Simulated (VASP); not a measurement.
VASP runs on InSb (zinc blende) share one base input (LDA (Ceperley-Alder, Perdew-Zunger), plane waves, VASP's LDA PAW potentials (set 64)) and change the settings named in each case.

KPOINTS:
```
Regular mesh
0
gamma
  6 6 6
```

POSCAR:
```
InSb
1
    0.0000000000     3.2400000000     3.2400000000
    3.2400000000     0.0000000000     3.2400000000
    3.2400000000     3.2400000000     0.0000000000
In Sb
1 1
Direct
  0.0000000000   0.0000000000   0.0000000000
  0.2500000000   0.2500000000   0.2500000000
```

**INCAR**
```
SYSTEM = InSb
PREC = Accurate
ENCUT = 550
EDIFF = 1E-7
NELM = 100
ALGO = Normal
LREAL = .FALSE.
LASPH = .TRUE.
ISMEAR = 0
SIGMA = 0.05
LMAXMIX = 4
LWAVE = .FALSE.
LCHARG = .FALSE.
ISIF = 2
```

POTCAR, in this order: In_d Sb (LDA.64 set). Program: vasp_std.

| change | P (GPa) | electronic steps |
|---|---|---|
| base run | -0.48 | 12 |
| LOPTICS = .TRUE., NBANDS = 10, NEDOS = 601 | -0.47 | 13 |
| LOPTICS = .TRUE., NBANDS = 11, NEDOS = 601 | -0.48 | 12 |
| LOPTICS = .TRUE., NBANDS = 13, NEDOS = 601 | -0.48 | 12 |
| LOPTICS = .TRUE., NBANDS = 17, NEDOS = 601 | -0.48 | 13 |
| LOPTICS = .TRUE., NBANDS = 25, NEDOS = 601 | -0.48 | 13 |
| LOPTICS = .TRUE., NBANDS = 41, NEDOS = 601 | -0.48 | 13 |
| LOPTICS = .TRUE., NBANDS = 73, NEDOS = 601 | -0.48 | 12 |
| LOPTICS = .TRUE., NBANDS = 137, NEDOS = 601 | -0.48 | 12 |

The compound is InSb in the zinc blende structure. The cell was not relaxed at this level.
